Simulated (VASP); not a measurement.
# C in VASP: further runs, part 2 of 3

VASP 6.6.1.

## Step 4: Single point, r2SCAN, collinear spin

Contents of POSCAR:

```
C
1.0
   10.5000000000      0.0000000000      0.0000000000
    0.0000000000     11.0000000000      0.0000000000
    0.0000000000      0.0000000000     11.5000000000
C
1
Direct
    0.5000000000      0.5045454500      0.5000000000
```

Contents of INCAR.step1:

```
ALGO = Normal ; EDIFF = 1E-5
ENCUT = 580 ; GGA = PE
GGA_COMPAT = F ; ISMEAR = 0
ISPIN = 2 ; LASPH = T
LCHARG = F ; LREAL = F
LWAVE = T ; MAGMOM = 2
NBANDS = 12 ; NELM = 200
NELMDL = -8 ; PREC = Accurate
SIGMA = 0.005
```

Contents of INCAR.step2:

```
ALGO = Normal ; EDIFF = 1E-6
ENCUT = 580 ; GGA_COMPAT = F
ISIF = 2 ; ISMEAR = 0
ISPIN = 2 ; ISTART = 1
LASPH = T ; LCHARG = F
LMIXTAU = T ; LORBIT = 11
LREAL = F ; LWAVE = F
MAGMOM = 2 ; METAGGA = R2SCAN
NBANDS = 12 ; NELM = 200
PREC = Accurate ; SIGMA = 0.005
```

Contents of KPOINTS:

```
k-points
0
Gamma
  1 1 1
```

Potentials or basis: VASP PAW PBE potentials, release 64 (C).

Launch:

```sh
$ cat potpaw_PBE.64/C/POTCAR > POTCAR
$ cp INCAR.step1 INCAR
$ mpirun -np 1 vasp_gam > vasp.out
$ cp INCAR.step2 INCAR
$ mpirun -np 1 vasp_gam > vasp.out
```

OUTCAR:

```text
EDIFF = 1E-6
   ENCUT = 580
   ISIF = 2
   ISMEAR = 0
   ISPIN = 2
   ISTART = 1
   LASPH = T
   LORBIT = 11
   LREAL = F
   METAGGA = R2SCAN
   NELM = 200
   PREC = Accurate

 ion  position               nearest neighbor table
   1  0.500  0.505  0.500-

  LATTYP: Found a simple orthorhombic cell.
 ALAT       =    10.5000000000
 B/A-ratio  =     1.0476190476
 C/A-ratio  =     1.0952380952

  Lattice vectors:

 A1 = (  10.5000000000,   0.0000000000,   0.0000000000)
 A2 = (   0.0000000000,  11.0000000000,   0.0000000000)
 A3 = (   0.0000000000,   0.0000000000,  11.5000000000)

Analysis of symmetry for initial positions (statically):
=====================================================================
 Subroutine PRICEL returns:
 Original cell was already a primitive cell.

 Routine SETGRP: Setting up the symmetry group for a
 simple orthorhombic supercell.

 Subroutine GETGRP returns: Found  8 space group operations
 (whereof  4 operations were pure point group operations)
 out of a pool of  8 trial point group operations.

The static configuration has the point symmetry C_2v.
 The point group associated with its full space group is D_2h.

Analysis of symmetry for dynamics (positions and initial velocities):
=====================================================================
 Subroutine PRICEL returns:
 Original cell was already a primitive cell.

 Routine SETGRP: Setting up the symmetry group for a
 simple orthorhombic supercell.

 Subroutine GETGRP returns: Found  8 space group operations
 (whereof  4 operations were pure point group operations)
 out of a pool of  8 trial point group operations.

The dynamic configuration has the point symmetry C_2v.
 The point group associated with its full space group is D_2h.

Analysis of structural, dynamic, and magnetic symmetry:
=====================================================================
 Subroutine PRICEL returns:
 Original cell was already a primitive cell.

 Routine SETGRP: Setting up the symmetry group for a
 simple orthorhombic supercell.

 Subroutine GETGRP returns: Found  8 space group operations
 (whereof  4 operations were pure point group operations)
 out of a pool of  8 trial point group operations.

The overall configuration has the point symmetry C_2v.
 The point group associated with its full space group is D_2h.

 Subroutine INISYM returns: Found  8 space group operations
 (whereof  4 operations are pure point group operations),
 and found     1 'primitive' translations

----------------------------------------------------------------------------------------

                                     Primitive cell

  volume of cell :    1328.2500

  direct lattice vectors                    reciprocal lattice vectors
    10.500000000  0.000000000  0.000000000     0.095238095  0.000000000  0.000000000
     0.000000000 11.000000000  0.000000000     0.000000000  0.090909091  0.000000000
     0.000000000  0.000000000 11.500000000     0.000000000  0.000000000  0.086956522

  length of vectors
    10.500000000 11.000000000 11.500000000     0.095238095  0.090909091  0.086956522

  position of ions in fractional coordinates (direct lattice)
     0.500000000  0.504545450  0.500000000

  ion indices of the primitive-cell ions
   primitive index   ion index
                 1           1

----------------------------------------------------------------------------------------

 KPOINTS: k-points

Automatic generation of k-mesh.
 Grid dimensions read from file:
 generate k-points for:    1    1    1

 Generating k-lattice:

  Cartesian coordinates                     Fractional coordinates (reciprocal lattice)
     0.095238095  0.000000000  0.000000000     1.000000000  0.000000000  0.000000000
     0.000000000  0.090909091  0.000000000     0.000000000  1.000000000  0.000000000
     0.000000000  0.000000000  0.086956522     0.000000000  0.000000000  1.000000000

  Length of vectors
     0.095238095  0.090909091  0.086956522

  Shift w.r.t. Gamma in fractional coordinates (k-lattice)
     0.000000000  0.000000000  0.000000000

 Subroutine IBZKPT returns following result:
 ===========================================

 Found      1 irreducible k-points:

 Following reciprocal coordinates:
            Coordinates               Weight
  0.000000  0.000000  0.000000      1.000000
   k-points           NKPTS =      1   k-points in BZ     NKDIM =      1   number of bands    NBANDS=     12
   number of dos      NEDOS =    301   number of ions     NIONS =      1
   total plane-waves  NPLWV = 680400
   dimension x,y,z NGX =    84 NGY =   90 NGZ =   90
   dimension x,y,z NGXF=   168 NGYF=  180 NGZF=  180
   ions per type =               1
   NGX,Y,Z   is equivalent  to a cutoff of  13.30, 13.60, 13.01 a.u.
   NGXF,Y,Z  is equivalent  to a cutoff of  26.60, 27.20, 26.02 a.u.
 SYSTEM =  unknown system
   PREC   = accura    normal or accurate (medium, high low for compatibility)
   ISTART =      1    job   : 0-new  1-cont  2-samecut
   ICHARG =      0    charge: 1-file 2-atom 10-const
   ISPIN  =      2    spin polarized calculation?
   LNONCOLLINEAR =      F non collinear calculations
   LSORBIT =      F    spin-orbit coupling
   LASPH  =      T    aspherical Exc in radial PAW
   ENCUT  =  580.0 eV  42.63 Ry    6.53 a.u.  20.62 21.60 22.58*2*pi/ulx,y,z
   NELM   =    200;   NELMIN=  2; NELMDL=  0     # of ELM steps
   EDIFF  = 0.1E-05   stopping-criterion for ELM
   LREAL  =      F    real-space projection
   EDIFFG = 0.1E-04   stopping-criterion for IOM
   NSW    =      0    number of steps for IOM
   IBRION =     -1    ionic relax: 0-MD 1-quasi-New 2-CG
   NFREE  =      0    steps in history (QN), initial steepest desc. (CG)
   ISIF   =      2    stress and relaxation
   ISYM   =      2    0-nonsym 1-usesym 2-fastsym
   POTIM  = 0.5000    time-step for ionic-motion
   TEBEG  =    0.0;   TEEND  =   0.0 temperature during run
   PSTRESS=    0.0 pullay stress
   NELECT =       4.0000    total number of electrons
   NUPDOWN=      -1.0000    fix difference up-down
   EMIN   =  10.00;   EMAX   =-10.00  energy-range for DOS
   EFERMI =   0.00;   METHOD = LEGACY
   ISMEAR =     0;   SIGMA  =   0.01  broadening in eV -4-tet -1-fermi 0-gaus
   EFERMI_NEDOS =   21; number of points for ismear=-14 and -15
   IALGO  =     38    algorithm
   IMIX   =      4    mixing-type and parameters
     AMIX     =   0.40;   BMIX     =  1.00
     AMIX_MAG =   1.60;   BMIX_MAG =  1.00
  volume/ion in A,a.u.               =    1328.25      8963.47
  Fermi-wavevector in a.u.,A,eV,Ry     =   0.236411  0.446753  0.760434  0.055890
  Thomas-Fermi vector in A             =   1.036783
   LORBIT       =     11    0 simple, 1 ext, 2 COOP (PROOUT), +10 PAW based schemes
   METAGGA = R2SCAN    functional components
   LHFCALC =     F    Hartree Fock is set to
   AEXX    =    0.0000 exact exchange contribution
   IVDW    =     0    specifies the selected vdW correction
   LEPSILON=     F    determine dielectric tensor
   LRPA    =     F    only Hartree local field effects (RPA)
 spin polarized calculation
 Gauss-broadening in eV      SIGMA  =   0.01
  energy-cutoff  :      580.00
  volume of cell :     1328.25
 maximum number of plane-waves:     21086
 NGX is ok and might be reduce to    84
   NGX = 41   NGY = 43   NGZ = 45

 number of electron       3.9999999 magnetization       1.9999999

 Free energy of the ion-electron system (eV)
  ---------------------------------------------------
  ext. energy  EPLUGINS =         0.00000000
  ---------------------------------------------------
  free energy    TOTEN  =        -2.37104630 eV

  energy without entropy =       -2.37104630  energy(sigma->0) =       -2.37104630

 E-fermi :  -6.4627     XC(G=0):  -0.1723

 val. band max:       -6.5006032738   @ k =   0.0000   0.0000   0.0000
 cond. band min:      -4.9085457569   @ k =   0.0000   0.0000   0.0000
 fundamental gap:      1.5920575170
 Fermi energy:        -6.4627132417

 spin component 1

 k-point     1 :       0.0000    0.0000    0.0000
  band No.  band energies     occupation
      1     -15.1515      1.00000
      2      -6.5010      1.00000
      3      -6.5006      1.00000
      4      -4.9085      0.00000
      5      -0.0124      0.00000
      6       1.1339      0.00000
      7       1.1535      0.00000
      8       1.2481      0.00000
      9       1.2595      0.00000
     10       1.3660      0.00000
     11       1.4043      0.00000
     12       2.3605      0.00000
 Fermi energy:        -6.4627132417

 spin component 2

 k-point     1 :       0.0000    0.0000    0.0000
  band No.  band energies     occupation
      1     -11.8747      1.00000
      2      -4.2287      0.00000
      3      -2.1480      0.00000
      4      -2.1478      0.00000
      5       0.1355      0.00000
      6       1.2267      0.00000
      7       1.2838      0.00000
      8       1.3570      0.00000
      9       1.3945      0.00000
     10       1.5118      0.00000
     11       1.6607      0.00000
     12       2.4519      0.00000

------------------------ aborting loop because EDIFF is reached ----------------------------------------

  FORCE on cell =-STRESS in cart. coord.  units (eV):
  Direction    XX          YY          ZZ          XY          YZ          ZX
  --------------------------------------------------------------------------------------
  -------------------------------------------------------------------------------------
  Total       -0.0083648     -0.0072831     -0.0088176      0.0000000      0.0000000      0.0000000
  in kB       -0.0100899     -0.0087851     -0.0106360      0.0000000      0.0000000      0.0000000
  external PRESSURE =      -0.0098370 kB  Pullay stress =       0.0000000 kB

 VOLUME and BASIS-vectors are now :
 -----------------------------------------------------------------------------
  energy-cutoff  :      580.00
  volume of cell :     1328.25
      direct lattice vectors                 reciprocal lattice vectors
    10.500000000  0.000000000  0.000000000     0.095238095  0.000000000  0.000000000
     0.000000000 11.000000000  0.000000000     0.000000000  0.090909091  0.000000000
     0.000000000  0.000000000 11.500000000     0.000000000  0.000000000  0.086956522

 POSITION                                       TOTAL-FORCE (eV/Angst)
 -----------------------------------------------------------------------------------
      5.25000      5.55000      5.75000         0.000000     -0.000000      0.000000
 -----------------------------------------------------------------------------------
    total drift:                               -0.000000      0.000383      0.000001

  FREE ENERGIE OF THE ION-ELECTRON SYSTEM (eV)
  ---------------------------------------------------
  free  energy   TOTEN  =        -2.3710462976 eV

  energy  without entropy=       -2.3710462976  energy(sigma->0) =       -2.37104630

 total charge

# of ion       s       p       d       tot
------------------------------------------
    1        1.034   0.970   0.000   2.003

 magnetization (x)

# of ion       s       p       d       tot
------------------------------------------
    1        0.045   0.970   0.000   1.015
```

OSZICAR.step1:

```text
N       E                     dE             d eps       ncg     rms          rms(c)
DAV:   1     0.181499128376E+02    0.18150E+02   -0.66613E+02    48   0.153E+02
DAV:   2     0.563905705720E+01   -0.12511E+02   -0.11117E+02    72   0.284E+01
[... 21 lines left out ...]
DAV:  24    -0.124680570660E+01   -0.13187E-04   -0.95687E-06    48   0.105E-02    0.187E-02
DAV:  25    -0.124685802667E+01   -0.52320E-04   -0.39358E-06    48   0.148E-02    0.406E-02
DAV:  26    -0.124687313468E+01   -0.15108E-04   -0.13388E-06    48   0.100E-02    0.724E-03
DAV:  27    -0.124690170096E+01   -0.28566E-04   -0.12580E-06    48   0.584E-03    0.109E-02
DAV:  28    -0.124691576100E+01   -0.14060E-04   -0.39939E-07    48   0.381E-03    0.804E-03
DAV:  29    -0.124692173696E+01   -0.59760E-05   -0.10780E-07    48   0.168E-03
   1 F= -.12469217E+01 E0= -.12449935E+01  d E =-.385656E-02  mag=     2.0000
```

Wall time 12 min (1 thread of Intel Xeon 8481C, shared host); peak memory 2.1 GiB.

What came out:

```yaml
Free_energy: -2.3710 eV
Gap_between_the_frontier_levels: 1.59 eV
Net_moment: 2.00 μB per cell
Site_moments: C +1.01 μB
Valence_electrons_inside_the_program's_atomic_spheres: C 2.00
```

Caveat: the PAW data sets were made with another functional, which shifts forces and pressure a little.

[end of part 2 of 3]
